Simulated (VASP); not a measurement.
# PbS (PbS (001), 3 units) in VASP: single point with PBE

Aim: the single point of PbS (PbS (001), 3 units) with PBE.

Everything below comes from runs of VASP 6.6.1. Logs are shortened: lines on timing, memory, paths and dates and some standing lists are left out, and cuts for length are marked.

### Step 1. The cell of the first run

The cell holds a slab with vacuum, 6 atoms: a = 4.200 Å, b = 4.200 Å, c = 23.940 Å, α = 90.00°, β = 90.00°, γ = 90.00°.

### Step 2. Single point, PBE

Input file INCAR:

```
SYSTEM = PbS
PREC = Accurate ; ENCUT = 520
EDIFF = 1E-6 ; ISMEAR = -1
SIGMA = 0.03 ; LREAL = .False.
LASPH = .True. ; NELM = 60
ALGO = Normal ; ISIF = 2
LWAVE = .False. ; LCHARG = .True.
LDIPOL = .True. ; IDIPOL = 3
DIPOL = 0.5 0.5 0.500 ; GGA = PE
LELF = .True. ; LVHAR = .True.
LVACPOTAV = .True. ; EFIELD = -0.05
NBANDS = 39
```

Input file KPOINTS:

```
regular mesh
0
Gamma
  8 8 1
  0 0 0
```

Input file POSCAR:

```
PbS
1.0
    4.2002142800      0.0000000000      0.0000000000
    0.0000000000      4.2002142800      0.0000000000
    0.0000000000      0.0000000000     23.9400000000
Pb S
3 3
Direct
    0.5000000000      0.5000000000      0.3789165587
    0.0000000000      0.0000000000      0.5000000042
    0.5000000000      0.5000000000      0.6210834690
    0.0000000000      0.0000000000      0.3779645707
    0.5000000000      0.5000000000      0.4999999901
    0.0000000000      0.0000000000      0.6220354072
```

Potentials or basis: VASP PAW PBE potentials, release 64 (Pb_d, S).

Started as:

```console
cat potpaw_PBE.64/Pb_d/POTCAR potpaw_PBE.64/S/POTCAR > POTCAR
mpirun -np 1 vasp_std > vasp.out
```

OUTCAR:

```text
SYSTEM = PbS
   PREC = Accurate
   ENCUT = 520
   EDIFF = 1E-6
   ISMEAR = -1
   LREAL = .False.
   LASPH = .True.
   NELM = 60
   ISIF = 2
   GGA = PE

 ion  position               nearest neighbor table
   1  0.500  0.500  0.379-   5 2.90   4 2.97   4 2.97   4 2.97   4 2.97
   2  0.000  0.000  0.500-   6 2.92   4 2.92   5 2.97   5 2.97   5 2.97   5 2.97
   3  0.500  0.500  0.621-   5 2.90   6 2.97   6 2.97   6 2.97   6 2.97
   4  0.000  0.000  0.378-   2 2.92   1 2.97   1 2.97   1 2.97   1 2.97
   5  0.500  0.500  0.500-   1 2.90   3 2.90   2 2.97   2 2.97   2 2.97   2 2.97
   6  0.000  0.000  0.622-   2 2.92   3 2.97   3 2.97   3 2.97   3 2.97

  LATTYP: Found a simple tetragonal cell.
 ALAT       =     4.2002142800
 C/A-ratio  =     5.6997092063

  Lattice vectors:

 A1 = (   4.2002142800,   0.0000000000,   0.0000000000)
 A2 = (   0.0000000000,   4.2002142800,   0.0000000000)
 A3 = (   0.0000000000,   0.0000000000,  23.9400000000)

Analysis of symmetry for initial positions (statically):
=====================================================================
 Subroutine PRICEL returns:
 Original cell was already a primitive cell.

 Routine SETGRP: Setting up the symmetry group for a
 simple tetragonal supercell.

 Subroutine GETGRP returns: Found 16 space group operations
 (whereof 16 operations were pure point group operations)
 out of a pool of 16 trial point group operations.

The static configuration has the point symmetry D_4h.

Analysis of symmetry for dynamics (positions and initial velocities):
=====================================================================
 An external electric field (EFIELD) may reduce the allowed symmetry operations
 Subroutine PRICEL returns:
 Original cell was already a primitive cell.

 Routine SETGRP: Setting up the symmetry group for a
 simple tetragonal supercell.

 Subroutine GETGRP returns: Found  8 space group operations
 (whereof  8 operations were pure point group operations)
 out of a pool of 16 trial point group operations.

The dynamic configuration has the point symmetry C_4v.

 Subroutine INISYM returns: Found  8 space group operations
 (whereof  8 operations are pure point group operations),
 and found     1 'primitive' translations

----------------------------------------------------------------------------------------

                                     Primitive cell

  volume of cell :     422.3447

  direct lattice vectors                    reciprocal lattice vectors
     4.200214280  0.000000000  0.000000000     0.238083091  0.000000000  0.000000000
     0.000000000  4.200214280  0.000000000     0.000000000  0.238083091  0.000000000
     0.000000000  0.000000000 23.940000000     0.000000000  0.000000000  0.041771094

  length of vectors
     4.200214280  4.200214280 23.940000000     0.238083091  0.238083091  0.041771094

  position of ions in fractional coordinates (direct lattice)
     0.500000000  0.500000000  0.378916559
     0.000000000  0.000000000  0.500000004
     0.500000000  0.500000000  0.621083469
     0.000000000  0.000000000  0.377964571
     0.500000000  0.500000000  0.499999990
     0.000000000  0.000000000  0.622035407

  ion indices of the primitive-cell ions
   primitive index   ion index
                 1           1
                 2           2
                 3           3
                 4           4
                 5           5
                 6           6

----------------------------------------------------------------------------------------

 KPOINTS: regular mesh

Automatic generation of k-mesh.
 Grid dimensions read from file:
 generate k-points for:    8    8    1

 Generating k-lattice:

  Cartesian coordinates                     Fractional coordinates (reciprocal lattice)
     0.029760386  0.000000000  0.000000000     0.125000000  0.000000000  0.000000000
     0.000000000  0.029760386  0.000000000     0.000000000  0.125000000  0.000000000
     0.000000000  0.000000000  0.041771094     0.000000000  0.000000000  1.000000000

  Length of vectors
     0.029760386  0.029760386  0.041771094

  Shift w.r.t. Gamma in fractional coordinates (k-lattice)
     0.000000000  0.000000000  0.000000000

 Subroutine IBZKPT returns following result:
 ===========================================

 Found     15 irreducible k-points:

 Following reciprocal coordinates:
            Coordinates               Weight
  0.000000  0.000000  0.000000      1.000000
  0.125000  0.000000  0.000000      4.000000
  0.250000  0.000000  0.000000      4.000000
  0.375000  0.000000  0.000000      4.000000
  0.500000  0.000000  0.000000      2.000000
  0.125000  0.125000  0.000000      4.000000
  0.250000  0.125000  0.000000      8.000000
  0.375000  0.125000  0.000000      8.000000
  0.500000  0.125000  0.000000      4.000000
  0.250000  0.250000  0.000000      4.000000
  0.375000  0.250000  0.000000      8.000000
  0.500000  0.250000  0.000000      4.000000
  0.375000  0.375000  0.000000      4.000000
  0.500000  0.375000  0.000000      4.000000
  0.500000  0.500000  0.000000      1.000000
   k-points           NKPTS =     15   k-points in BZ     NKDIM =     15   number of bands    NBANDS=     39
   number of dos      NEDOS =    301   number of ions     NIONS =      6
   total plane-waves  NPLWV = 184320
   dimension x,y,z NGX =    32 NGY =   32 NGZ =  180
   dimension x,y,z NGXF=    64 NGYF=   64 NGZF=  360
   ions per type =               3   3
   NGX,Y,Z   is equivalent  to a cutoff of  12.67, 12.67, 12.50 a.u.
   NGXF,Y,Z  is equivalent  to a cutoff of  25.33, 25.33, 25.00 a.u.
 SYSTEM =  PbS
   PREC   = accura    normal or accurate (medium, high low for compatibility)
   ISTART =      0    job   : 0-new  1-cont  2-samecut
   ICHARG =      2    charge: 1-file 2-atom 10-const
   ISPIN  =      1    spin polarized calculation?
   LNONCOLLINEAR =      F non collinear calculations
   LSORBIT =      F    spin-orbit coupling
   LASPH  =      T    aspherical Exc in radial PAW
   ENCUT  =  520.0 eV  38.22 Ry    6.18 a.u.   7.81  7.81 44.51*2*pi/ulx,y,z
   NELM   =     60;   NELMIN=  2; NELMDL= -5     # of ELM steps
   EDIFF  = 0.1E-05   stopping-criterion for ELM
   LREAL  =      F    real-space projection
   EDIFFG = 0.1E-04   stopping-criterion for IOM
   NSW    =      0    number of steps for IOM
   IBRION =     -1    ionic relax: 0-MD 1-quasi-New 2-CG
   NFREE  =      0    steps in history (QN), initial steepest desc. (CG)
   ISIF   =      2    stress and relaxation
   ISYM   =      2    0-nonsym 1-usesym 2-fastsym
   POTIM  = 0.5000    time-step for ionic-motion
   TEBEG  =    0.0;   TEEND  =   0.0 temperature during run
   PSTRESS=    0.0 pullay stress
   NELECT =      60.0000    total number of electrons
   NUPDOWN=      -1.0000    fix difference up-down
   EMIN   =  10.00;   EMAX   =-10.00  energy-range for DOS
   EFERMI =   0.00;   METHOD = LEGACY
   ISMEAR =    -1;   SIGMA  =   0.03  broadening in eV -4-tet -1-fermi 0-gaus
   EFERMI_NEDOS =   21; number of points for ismear=-14 and -15
   IALGO  =     38    algorithm
   IMIX   =      4    mixing-type and parameters
     AMIX     =   0.40;   BMIX     =  1.00
     AMIX_MAG =   1.60;   BMIX_MAG =  1.00
  volume/ion in A,a.u.               =      70.39       475.02
  Fermi-wavevector in a.u.,A,eV,Ry     =   0.854220  1.614241  9.928052  0.729691
  Thomas-Fermi vector in A             =   1.970782
   LORBIT       =      0    0 simple, 1 ext, 2 COOP (PROOUT), +10 PAW based schemes
   GGA     = PE    functional components
   LHFCALC =     F    Hartree Fock is set to
   AEXX    =    0.0000 exact exchange contribution
   IVDW    =     0    specifies the selected vdW correction
   LEPSILON=     F    determine dielectric tensor
   LRPA    =     F    only Hartree local field effects (RPA)
 non-spin polarized calculation
  energy-cutoff  :      520.00
  volume of cell :      422.34
 maximum number of plane-waves:     11418
 NGX is ok and might be reduce to    32
   NGX = 15   NGY = 15   NGZ = 89

 number of electron      60.0000000 magnetization

 dipolmoment           0.000000      0.000000     -0.040547 electrons x Angstroem

 Free energy of the ion-electron system (eV)
  ---------------------------------------------------
  ext. energy  EPLUGINS =         0.00000000
  ---------------------------------------------------
  free energy    TOTEN  =       -25.79123455 eV

  energy without entropy =      -25.79123453  energy(sigma->0) =      -25.79123454

 E-fermi :  -0.2501     XC(G=0):  -4.0980

 val. band max:       -0.7157096742   @ k =   0.5000   0.0000   0.0000
 cond. band min:       0.2147865247   @ k =   0.5000   0.0000   0.0000
 fundamental gap:      0.9304961990
 Fermi energy:        -0.2501277564

 k-point     1 :       0.0000    0.0000    0.0000
  band No.  band energies     occupation
      1     -17.5324      2.00000
      2     -17.5017      2.00000
      3     -17.4247      2.00000
      4     -17.4247      2.00000
      5     -17.4077      2.00000
      6     -17.4077      2.00000
[... 31 lines left out ...]
     38       4.5768      0.00000
     39       4.5906      0.00000

 k-point     2 :       0.1250    0.0000    0.0000
  band No.  band energies     occupation
      1     -17.5262      2.00000
      2     -17.4966      2.00000
      3     -17.4268      2.00000
      4     -17.4245      2.00000
      5     -17.4099      2.00000
      6     -17.4076      2.00000
[... 31 lines left out ...]
     38       4.0381      0.00000
     39       4.1141      0.00000

 k-point     3 :       0.2500    0.0000    0.0000
  band No.  band energies     occupation
      1     -17.5118      2.00000
      2     -17.4851      2.00000
      3     -17.4319      2.00000
      4     -17.4241      2.00000
      5     -17.4149      2.00000
      6     -17.4071      2.00000
[... 31 lines left out ...]
     38       3.5348      0.00000
     39       3.8259      0.00000

 k-point     4 :       0.3750    0.0000    0.0000
  band No.  band energies     occupation
      1     -17.4985      2.00000
      2     -17.4746      2.00000
      3     -17.4370      2.00000
      4     -17.4237      2.00000
      5     -17.4200      2.00000
      6     -17.4067      2.00000
[... 31 lines left out ...]
     38       2.5099      0.00000
     39       3.3784      0.00000
[... 376 lines left out ...]
     38       4.2590      0.00000
     39       4.9269      0.00000

 k-point    14 :       0.5000    0.3750    0.0000
  band No.  band energies     occupation
      1     -17.4914      2.00000
      2     -17.4543      2.00000
      3     -17.4505      2.00000
      4     -17.4379      2.00000
      5     -17.4355      2.00000
      6     -17.4309      2.00000
[... 31 lines left out ...]
     38       4.5994      0.00000
     39       4.7180      0.00000

 k-point    15 :       0.5000    0.5000    0.0000
  band No.  band energies     occupation
      1     -17.4927      2.00000
      2     -17.4624      2.00000
      3     -17.4520      2.00000
      4     -17.4424      2.00000
      5     -17.4377      2.00000
      6     -17.4377      2.00000
[... 31 lines left out ...]
     38       5.0125      0.00000
     39       5.0129      0.00000

------------------------ aborting loop because EDIFF is reached ----------------------------------------

  FORCE on cell =-STRESS in cart. coord.  units (eV):
  Direction    XX          YY          ZZ          XY          YZ          ZX
  --------------------------------------------------------------------------------------
  -------------------------------------------------------------------------------------
  Total        0.3796261      0.3796261     -0.0743155      0.0000000      0.0000000      0.0000000
  in kB        1.4401232      1.4401232     -0.2819180      0.0000000      0.0000000      0.0000000
  external PRESSURE =       0.8661095 kB  Pullay stress =       0.0000000 kB

 VOLUME and BASIS-vectors are now :
 -----------------------------------------------------------------------------
  energy-cutoff  :      520.00
  volume of cell :      422.34
      direct lattice vectors                 reciprocal lattice vectors
     4.200214280  0.000000000  0.000000000     0.238083091  0.000000000  0.000000000
     0.000000000  4.200214280  0.000000000     0.000000000  0.238083091  0.000000000
     0.000000000  0.000000000 23.940000000     0.000000000  0.000000000  0.041771094

 POSITION                                       TOTAL-FORCE (eV/Angst)
 -----------------------------------------------------------------------------------
      2.10011      2.10011      9.07126        -0.000000      0.000000      0.015601
      0.00000      0.00000     11.97000         0.000000      0.000000      0.016863
      2.10011      2.10011     14.86874         0.000000     -0.000000      0.011016
      0.00000      0.00000      9.04847         0.000000      0.000000     -0.016263
      2.10011      2.10011     11.97000         0.000000     -0.000000     -0.013979
      0.00000      0.00000     14.89153         0.000000      0.000000     -0.013238
 -----------------------------------------------------------------------------------
    total drift:                                0.000000     -0.000000     -0.000037

  FREE ENERGIE OF THE ION-ELECTRON SYSTEM (eV)
  ---------------------------------------------------
  free  energy   TOTEN  =       -25.7912345451 eV

  energy  without entropy=      -25.7912345335  energy(sigma->0) =      -25.79123454

 vacuum level on the upper side and lower side of the slab         3.917         3.396
```

Wall time 13 min (1 thread of AMD EPYC, shared host); peak memory 0.53 GiB.

Results:

```yaml
Free_energy: -25.7912 eV
Largest_force: 0.017 eV/Å
Band_gap_on_the_k_mesh: 0.93 eV, direct
```

Forces in eV/Å, atoms in the order of the input:
```
Pb   0.000  0.000  0.016
Pb   0.000  0.000  0.017
Pb   0.000  0.000  0.011
S    0.000  0.000 -0.016
S    0.000  0.000 -0.014
S    0.000  0.000 -0.013
```

Levels at points of the mesh, in eV from the valence-band top:
| k point | band 27 | band 28 | band 29 | band 30 | band 31 | band 32 | band 33 | band 34 |
| --- | --- | --- | --- | --- | --- | --- | --- | --- |
| (0.00, 0.00, 0.00) | -1.92 | -1.92 | -1.65 | -1.26 | 2.42 | 2.51 | 4.08 | 4.37 |
| (0.50, 0.00, 0.00) | -1.18 | -0.28 | -0.11 | 0.00 | 0.93 | 1.13 | 1.63 | 1.85 |
| (0.50, 0.50, 0.00) | -3.29 | -2.45 | -2.20 | -0.70 | 2.12 | 3.98 | 4.41 | 4.56 |

Caveat: spin-orbit coupling is left out, which moves the levels of the heavy elements.
